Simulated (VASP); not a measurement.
Data:

```
PtSe2
1.0
    1.86859    -3.23649     0.00000
    1.86859     3.23649     0.00000
    0.00000     0.00000     5.90032
Pt Se
1 2
Cartesian
  0.00000   0.00000   0.00000
  1.86859   1.07883   1.30911
  1.86859  -1.07883   4.59121
```

The numbers are results of MS2 meta-GGA, VASP's PBE PAW potentials (set 64) (plane waves; VASP 6.6.1), not measurements. Settings: 520 eV cut-off, 7×7×4 Γ-centred mesh, Gaussian smearing of 0.050 eV, potentials Pt Se.

Task: The ions and cell shape at fixed volume are relaxed. Which structure does the run end with?

Result: 
```
PtSe2
1.0
    1.84881    -3.20224     0.00000
    1.84881     3.20224     0.00000
    0.00000     0.00000     6.02721
Pt Se
1 2
Cartesian
  1.84881  -3.20224   0.00000
  1.84881   1.06741   1.29747
  1.84881  -1.06741   4.72974
```
Space group P-3m1 (164), at a tolerance of 0.03 Å.

Task: How much energy does the relaxation gain?

Result: The energy (σ→0) changes by -6.9 meV/atom, in 6 ionic steps.

| step | E(σ→0) (eV) | max force (eV/Å) | pressure (GPa) | volume (Å³) |
|---|---|---|---|---|
| 1 | 2.1246 | 0.386 | -3.04 | 71.37 |
| 2 | 2.1113 | 0.190 | -1.81 | 71.37 |
| 3 | 2.1057 | 0.031 | -0.42 | 71.37 |
| 4 | 2.1056 | 0.053 | -0.28 | 71.37 |
| 5 | 2.1041 | 0.026 | -0.11 | 71.37 |
| 6 | 2.1038 | 0.004 | 0.02 | 71.37 |

The compound is PtSe2 in the 1T layered structure. This cell is one point of a volume scan, at 1.03 of the reference volume. Symmetry was kept, so distortions that lower it aren't found.
